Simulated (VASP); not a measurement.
OSZICAR of a VASP run on Er (hcp):

OSZICAR:
```
       N       E                     dE             d eps       ncg     rms          rms(c)
DAV:   1     0.446239151631E+02    0.44624E+02   -0.87775E+03  2872   0.137E+03
DAV:   2    -0.742876049782E+01   -0.52053E+02   -0.50925E+02  2799   0.530E+02
DAV:   3    -0.973933092101E+01   -0.23106E+01   -0.22132E+01  2958   0.556E+01
DAV:   4    -0.983085133131E+01   -0.91520E-01   -0.90305E-01  2987   0.100E+01
DAV:   5    -0.983489064536E+01   -0.40393E-02   -0.40602E-02  2894   0.184E+00    0.244E+01
DAV:   6    -0.982272568736E+01    0.12165E-01   -0.33757E-02  2806   0.324E+00    0.145E+01
DAV:   7    -0.982837292750E+01   -0.56472E-02   -0.58641E-02  2701   0.431E+00    0.347E-01
DAV:   8    -0.982801513683E+01    0.35779E-03   -0.38794E-03  2677   0.948E-01    0.796E-02
DAV:   9    -0.982801568370E+01   -0.54687E-06   -0.21253E-04  2851   0.199E-01    0.300E-02
DAV:  10    -0.982801095696E+01    0.47267E-05   -0.21779E-05  2824   0.587E-02    0.360E-02
DAV:  11    -0.982801126545E+01   -0.30849E-06   -0.83048E-07  1617   0.163E-02
   1 F= -.98280113E+01 E0= -.98289475E+01  d E =-.982801E+01
       N       E                     dE             d eps       ncg     rms          rms(c)
DAV:   1    -0.100934627967E+02   -0.26545E+00   -0.48994E+00  2472   0.362E+01    0.313E+00
DAV:   2    -0.993078252863E+01    0.16268E+00   -0.40904E-01  2273   0.105E+01    0.141E+00
DAV:   3    -0.985134961916E+01    0.79433E-01   -0.18425E-01  2516   0.739E+00    0.577E-01
DAV:   4    -0.985146300519E+01   -0.11339E-03   -0.11468E-02  2617   0.168E+00    0.439E-01
DAV:   5    -0.985174179428E+01   -0.27879E-03   -0.15207E-03  2739   0.626E-01    0.387E-02
DAV:   6    -0.985170421552E+01    0.37579E-04   -0.11554E-04  2782   0.184E-01    0.276E-02
DAV:   7    -0.985169338893E+01    0.10827E-04   -0.17484E-05  2786   0.527E-02    0.331E-03
DAV:   8    -0.985169286062E+01    0.52831E-06   -0.59362E-07  1217   0.214E-02
   2 F= -.98516929E+01 E0= -.98528998E+01  d E =-.236816E-01
       N       E                     dE             d eps       ncg     rms          rms(c)
DAV:   1    -0.985772137337E+01   -0.60280E-02   -0.10336E-01  2485   0.485E+00    0.479E-01
DAV:   2    -0.985422791110E+01    0.34935E-02   -0.90475E-03  2324   0.156E+00    0.207E-01
DAV:   3    -0.985251786620E+01    0.17100E-02   -0.37381E-03  2521   0.108E+00    0.783E-02
DAV:   4    -0.985250587089E+01    0.11995E-04   -0.27408E-04  2638   0.264E-01    0.594E-02
DAV:   5    -0.985250888604E+01   -0.30151E-05   -0.32155E-05  2734   0.921E-02    0.590E-03
DAV:   6    -0.985250796766E+01    0.91838E-06   -0.14478E-06  1285   0.289E-02
   3 F= -.98525080E+01 E0= -.98537110E+01  d E =-.244967E-01
       N       E                     dE             d eps       ncg     rms          rms(c)
DAV:   1    -0.985257160005E+01   -0.62714E-04   -0.13251E-03  2516   0.571E-01    0.564E-02
DAV:   2    -0.985252579132E+01    0.45809E-04   -0.11642E-04  2311   0.181E-01    0.243E-02
DAV:   3    -0.985250352631E+01    0.22265E-04   -0.48674E-05  2538   0.120E-01    0.886E-03
DAV:   4    -0.985250311015E+01    0.41616E-06   -0.30325E-06  1642   0.315E-02
   4 F= -.98525031E+01 E0= -.98537036E+01  d E =-.244918E-01
       N       E                     dE             d eps       ncg     rms          rms(c)
DAV:   1    -0.985564628002E+01   -0.31428E-02   -0.10889E-01  2491   0.418E+00    0.232E-01
DAV:   2    -0.985424437914E+01    0.14019E-02   -0.28110E-03  2806   0.792E-01    0.135E-01
DAV:   3    -0.985353501397E+01    0.70937E-03   -0.82297E-04  3147   0.347E-01    0.625E-02
DAV:   4    -0.985352999071E+01    0.50233E-05   -0.12543E-04  2768   0.996E-02    0.302E-02
DAV:   5    -0.985352979198E+01    0.19873E-06   -0.43846E-06  2018   0.303E-02
   5 F= -.98535298E+01 E0= -.98549565E+01  d E =-.102668E-02
       N       E                     dE             d eps       ncg     rms          rms(c)
DAV:   1    -0.985490755627E+01   -0.13776E-02   -0.60533E-02  2496   0.312E+00    0.179E-01
DAV:   2    -0.985413208162E+01    0.77547E-03   -0.15493E-03  2803   0.591E-01    0.982E-02
DAV:   3    -0.985373685147E+01    0.39523E-03   -0.46819E-04  3147   0.261E-01    0.413E-02
DAV:   4    -0.985373471052E+01    0.21409E-05   -0.70015E-05  2760   0.736E-02    0.208E-02
DAV:   5    -0.985373451616E+01    0.19436E-06   -0.16308E-06  1555   0.226E-02
   6 F= -.98537345E+01 E0= -.98552836E+01  d E =-.123141E-02
```

**Question.** Which electronic solver shows in the log?

**Answer.** It is blocked Davidson (ALGO = Normal, or the opening steps of other solvers). The INCAR had ALGO = Normal.

**Question.** Can the final energy be trusted as converged?

**Answer.** Self-consistency was reached. It stopped with EDIFF = 1E-6, NELM = 100, NSW = 60 and EDIFFG = -0.01 after 6 ionic steps (PBEsol GGA, plane waves, VASP's PBE PAW potentials (set 64)). The 4f electrons are frozen in the core of the lanthanide potential, so 4f levels and their magnetism are missing. Energy and stress use the plane-wave basis of the starting cell.

The compound is Er in the hcp structure. This run relaxes it. Symmetry was kept, so distortions that lower it aren't found.
